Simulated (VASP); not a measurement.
**linear Pd chain, spacing 3.025 A: fixed spin moments**

Aim: the energy of linear Pd chain, spacing 3.025 A as a function of its total moment.

Main program and level: VASP 6.6.1; PBE, spin-polarised from a ferromagnetic start; plane waves and PAW (Pd), in the first sound run; inputs show where later runs differ.

Most raw output is cut from this account.

## (1) Set-up

The cell holds 1 atom: 1 Pd. Its edges and angles: a = 12.000 Å, b = 12.000 Å, c = 3.025 Å, α = 90.0°, β = 90.0°, γ = 90.0°. model lattice. Vacuum lies along a and b. The structure's axis is c.

## (2) Free moment

The unconstrained run shows the moment that this start leads to, and gives an energy to count from.

File INCAR:

```
SYSTEM = Pd
PREC = Normal
ENCUT = 350
EDIFF = 1E-06
NELM = 150
ISMEAR = 0
SIGMA = 0.05
LREAL = .FALSE.
ALGO = Normal
GGA = PE
NBANDS = 11
ISPIN = 2
MAGMOM = 1
LASPH = .TRUE.
LMAXMIX = 4
LORBIT = 11
LWAVE = .FALSE.
LCHARG = .FALSE.
KPAR = 2
AMIX = 0.2
BMIX = 1E-04
AMIX_MAG = 0.8
BMIX_MAG = 1E-04
NEDOS = 1500
```

File POSCAR:

```
Pd
1.0
   12.0000000000      0.0000000000      0.0000000000
    0.0000000000     12.0000000000      0.0000000000
    0.0000000000      0.0000000000      3.0250000000
Pd
1
Direct
    0.5000000000      0.5000000000      0.0000000000
```

File KPOINTS:

```
Automatic mesh
0
Gamma
1 1 20
0 0 0
```

Potentials, in the order of the species: Pd (PBE family, release 64).

Command:

```bash
$ mpirun -np 2 vasp_std
```

Run time: 13 s. Hardware: 2 MPI ranks of Intel Xeon 6975P-C (Granite Rapids), shared host; peak memory 0.49 GiB.

Numbers from this step:

```
electronic cycles                                 : 18
electrons                                         : 10
free energy (TOTEN)                               : -2.227 eV
energy at zero smearing                           : -2.224 eV
Fermi energy                                      : -4.268 eV
moment of the cell, from the last line of the log : 0.7019 μB
labelled metallic, from the levels on this mesh   : yes
DOS at the Fermi level                            : 4.284 states/eV/cell
```

Spin moment in the PAW sphere by atom:

```csv
atom,spin moment in the PAW sphere (μB)
Pd1,0.521
```

The density of states has structure finer than the step of the table below, so its rows give means over 0.5 eV, whole bins alone (the curve runs from -2.81 to 5.77 eV). Peaks (eV: height): total up -1.36: 3.48, -0.72: 10.9, -0.56: 10.9, 4.48: 4.03; total down -1.08: 3.86, -0.39: 9.44, -0.23: 9.50, 0.01: 4.21; Pd s up -0.35: 0.536, 0.09: 0.392, 0.41: 0.391, 0.85: 0.373; Pd s down 0.09: 0.559, 0.29: 0.335, 0.73: 0.349, 1.18: 0.351; Pd p up 3.23: 0.318, 3.43: 0.278, 3.71: 0.420, 5.53: 0.256.

Means over bins of 0.040 eV. Table of density of states by energy, zero at the Fermi level; means over each step; 7 of 8 lines; values in states/eV/cell:

```csv
energy (eV),total up,total down,Pd s up,Pd s down,Pd p up,Pd p down,Pd d up
-2.5,0.125,0,0.0115,0,1.1e-4,0,0.0929
-2.0,0.574,0.365,0.0412,0.0439,0.00498,0.00104,0.443
-1.5,1.22,0.341,0.00537,0.0315,0.00637,0.00497,1.08
-1.0,2.12,2.04,0.00189,0.0121,0.0117,0.0122,1.91
-0.5,6.33,4.31,0.172,0.00104,0.00750,0.0117,5.53
0.0,0.612,3.56,0.169,0.185,0.00697,0.00725,0.183
0.5,0.203,0.463,0.0754,0.155,0.00924,0.00915,0.00436
1.0,0.200,0.297,0.0701,0.104,0.0156,0.0186,6.4e-5
1.5,0.201,0.123,0.0616,0.0378,0.0237,0.0143,0.00161
2.0,0.160,0.0831,0.0396,0.0254,0.0260,0.00984,0.00401
2.5,0.0413,0.201,0.0102,0.0489,0.00669,0.0338,0.00103
3.0,0.546,0.0515,0.0334,0.00793,0.0912,0.0122,0.00713
3.5,1.11,1.05,0,0.0231,0.164,0.151,0.0152
4.0,0.457,0.620,0,0,0.0576,0.0999,0.0136
4.5,1.02,0.794,0.0537,0.00649,0.0474,0.0585,0.0304
5.0,1.26,0.953,0.0428,0.0511,0.0667,0.0468,0.0321
5.5,1.12,1.52,0.0198,0.0601,0.0587,0.0599,0.0229
```

The density of states is cut at 5.8 eV, since the bands computed begin to run out above.

## (3) Fixed spin moment, fixed moment 0

This step: PBE, spin-polarised, total moment fixed; plane waves and PAW (Pd) (VASP 6.6.1).

NUPDOWN fixes the difference of up and down electrons.

INCAR, as its differences from that of step 2:

```diff
@@ -12,3 +12,3 @@
 ISPIN = 2
-MAGMOM = 1
+MAGMOM = 0
 LASPH = .TRUE.
@@ -23,2 +23,2 @@
 BMIX_MAG = 1E-04
-NEDOS = 1500
+NUPDOWN = 0
```

POSCAR is that of step 2.

KPOINTS is that of step 2.

Command:

```bash
$ mpirun -np 2 vasp_std
```

Run time: 17 s. Hardware: 2 MPI ranks; peak memory 0.48 GiB.

Numbers from this step:

- electronic cycles: 17
- free energy (TOTEN): -2.193 eV
- energy at zero smearing: -2.186 eV

The spin moment in the PAW sphere vanishes on all atoms.

Energy at zero smearing: -2.18575 eV.

## (4) Fixed spin moment, fixed moment 0.17

INCAR, as its differences from that of step 3:

```diff
@@ -12,3 +12,3 @@
 ISPIN = 2
-MAGMOM = 0
+MAGMOM = 0.17
 LASPH = .TRUE.
@@ -23,2 +23,2 @@
 BMIX_MAG = 1E-04
-NUPDOWN = 0
+NUPDOWN = 0.17
```

POSCAR is that of step 3.

KPOINTS is that of step 3.

Command:

```bash
$ mpirun -np 2 vasp_std
```

It took 19 s on 2 MPI ranks; peak memory 0.5 GiB.

Numbers from this step:

```yaml
electronic_cycles: 23
free_energy_toten: -2.204 eV
energy_at_zero_smearing: -2.200 eV
moment_of_the_cell_from_the_last_line_of_the_log: 0.17 μB
```

Spin moment in the PAW sphere by atom:

```csv
atom,spin moment in the PAW sphere (μB)
Pd1,0.0480
```

Energy at zero smearing: -2.20013 eV.

## (5) Fixed spin moment, fixed moment 0.34

INCAR, as its differences from that of step 4:

```diff
@@ -12,3 +12,3 @@
 ISPIN = 2
-MAGMOM = 0.17
+MAGMOM = 0.34
 LASPH = .TRUE.
@@ -23,2 +23,2 @@
 BMIX_MAG = 1E-04
-NUPDOWN = 0.17
+NUPDOWN = 0.34
```

POSCAR is that of step 4.

KPOINTS is that of step 4.

Command:

```bash
$ mpirun -np 2 vasp_std
```

Elapsed: 15 s, on 2 MPI ranks; peak memory 0.48 GiB; 28 s of CPU time.

Spin moment in the PAW sphere by atom:

```csv
atom,spin moment in the PAW sphere (μB)
Pd1,0.183
```

Energy at zero smearing: -2.20429 eV.

## (6) Fixed spin moment, fixed moment 0.51

INCAR, as its differences from that of step 5:

```diff
@@ -12,3 +12,3 @@
 ISPIN = 2
-MAGMOM = 0.34
+MAGMOM = 0.51
 LASPH = .TRUE.
@@ -23,2 +23,2 @@
 BMIX_MAG = 1E-04
-NUPDOWN = 0.34
+NUPDOWN = 0.51
```

POSCAR is that of step 5.

KPOINTS is that of step 5.

Command:

```bash
$ mpirun -np 2 vasp_std
```

It took 32 s on 2 MPI ranks; peak memory 0.52 GiB.

Energy at zero smearing: -2.21367 eV.

## (7) Fixed spin moment, fixed moment 0.69

INCAR, as its differences from that of step 6:

```diff
@@ -12,3 +12,3 @@
 ISPIN = 2
-MAGMOM = 0.51
+MAGMOM = 0.69
 LASPH = .TRUE.
@@ -23,2 +23,2 @@
 BMIX_MAG = 1E-04
-NUPDOWN = 0.51
+NUPDOWN = 0.69
```

POSCAR is that of step 6.

KPOINTS is that of step 6.

Command:

```bash
$ mpirun -np 2 vasp_std
```

Elapsed: 14 s, on 2 MPI ranks; peak memory 0.49 GiB.

Energy at zero smearing: -2.22334 eV.

## (8) Fixed spin moment, fixed moment 0.86

INCAR, as its differences from that of step 7:

```diff
@@ -12,3 +12,3 @@
 ISPIN = 2
-MAGMOM = 0.69
+MAGMOM = 0.86
 LASPH = .TRUE.
@@ -23,2 +23,2 @@
 BMIX_MAG = 1E-04
-NUPDOWN = 0.69
+NUPDOWN = 0.86
```

POSCAR is that of step 7.

KPOINTS is that of step 7.

Command:

```bash
$ mpirun -np 2 vasp_std
```

It took 16 s on 2 MPI ranks; peak memory 0.49 GiB; 31 s of CPU time.

Energy at zero smearing: -2.21619 eV.

## (9) Fixed spin moment, fixed moment 1.03

INCAR, as its differences from that of step 8:

```diff
@@ -12,3 +12,3 @@
 ISPIN = 2
-MAGMOM = 0.86
+MAGMOM = 1.03
 LASPH = .TRUE.
@@ -23,2 +23,2 @@
 BMIX_MAG = 1E-04
-NUPDOWN = 0.86
+NUPDOWN = 1.03
```

POSCAR is that of step 8.

KPOINTS is that of step 8.

Command:

```bash
$ mpirun -np 2 vasp_std
```

The job ended after 13 s (2 MPI ranks; peak memory 0.48 GiB; 25 s of CPU time).

Spin moment in the PAW sphere by atom:

```csv
atom,spin moment in the PAW sphere (μB)
Pd1,0.749
```

Energy at zero smearing: -2.18171 eV.

## (10) Fixed spin moment, fixed moment 1.2

INCAR, as its differences from that of step 9:

```diff
@@ -12,3 +12,3 @@
 ISPIN = 2
-MAGMOM = 1.03
+MAGMOM = 1.2
 LASPH = .TRUE.
@@ -23,2 +23,2 @@
 BMIX_MAG = 1E-04
-NUPDOWN = 1.03
+NUPDOWN = 1.2
```

POSCAR is that of step 9.

KPOINTS is that of step 9.

Command:

```bash
$ mpirun -np 2 vasp_std
```

It took 13 s on 2 MPI ranks; peak memory 0.49 GiB; 25 s of CPU time.

Spin moment in the PAW sphere by atom:

```csv
atom,spin moment in the PAW sphere (μB)
Pd1,0.866
```

Energy at zero smearing: -2.11072 eV.

## (11) Summary

This step: fixed spin moments, PBE; plane waves and PAW (VASP 6.6.1).

No new run; the numbers come from the runs before.

Numbers from this step:

```
free moment     : 0.7018 μB
magnetic energy : 38.10 meV/magnetic atom
```

The energy above the free run by moment of the cell:

```csv
moment of the cell (μB),energy above the free run (meV/magnetic atom)
0.000,38.1
0.170,23.7
0.340,19.6
0.510,10.2
0.690,0.508
0.860,7.66
1.030,42.1
1.200,113
```

## (12) What came out

| Item | Value |
| --- | --- |
| free moment | 0.702 μB |

Left free, the cell holds 0.70 μB. Forcing 1.2 μB costs 113 meV for each atom counted as magnetic, from the free run. The free state lies below the one held at no total moment, by the amount in the table.

[Lines on the potential files, build, host, timing and source positions are cut from VASP's logs without a mark.]

[Logs are printed without paths, hosts, clocks, repeated set-up lines and the standing remarks that a program may print on its own settings, such as how far it seeks lower states.]

[Hosts, paths, dates, database ids (printed as entryN), source tags and the programs' standing remarks are cut or masked in the printed files.]

[In band tables of VASP the shares of atoms and orbitals are scaled to a sum of 1 inside the atoms' spheres.]

[Runs that stopped without an error message from VASP are left out.]
